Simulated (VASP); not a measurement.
Input:

```
Li
1.0
   -1.57619     1.57619     1.57619
    1.57619    -1.57619     1.57619
    1.57619     1.57619    -1.57619
Li
1
Direct
  0.00000   0.00000   0.00000
```

All values below come from PBEsol GGA, VASP's PBE PAW potentials (set 64) (plane waves; VASP). Run with 620 eV cut-off, 16×16×16 Γ-centred mesh, first-order Methfessel-Paxton smearing of 0.10 eV, potentials Li_sv.

Energy and stress use the plane-wave basis of the starting cell.

Task: The ions, cell shape and volume at an external pressure of 10.0 GPa are relaxed. Give the cell that the relaxation ends in.

Result: 
```
Li
1.0
   -1.50679     1.50679     1.50679
    1.50679    -1.50679     1.50679
    1.50679     1.50679    -1.50679
Li
1
Direct
  0.00000   0.00000   0.00000
```
Space group Im-3m (229), at a tolerance of 0.03 Å.

Task: How do energy and volume change from the first to the last step?

Result: The energy (σ→0) changes by +91.2 meV/atom and the volume by -12.6 %, in 4 ionic steps.

```
step  E(σ→0) (eV)  max force (eV/Å)  pressure (GPa)  volume (Å³)
----  -----------  ----------------  --------------  -----------
1         -1.9007             0.000            5.18        15.66
2         -1.8600             0.000            7.41        14.62
3         -1.8184             0.000            9.56        13.83
4         -1.8095             0.000           10.01        13.68
```

The compound is Li in the bcc structure. This run relaxes it under an external pressure of 10 GPa. Symmetry was kept, so distortions that lower it aren't found.
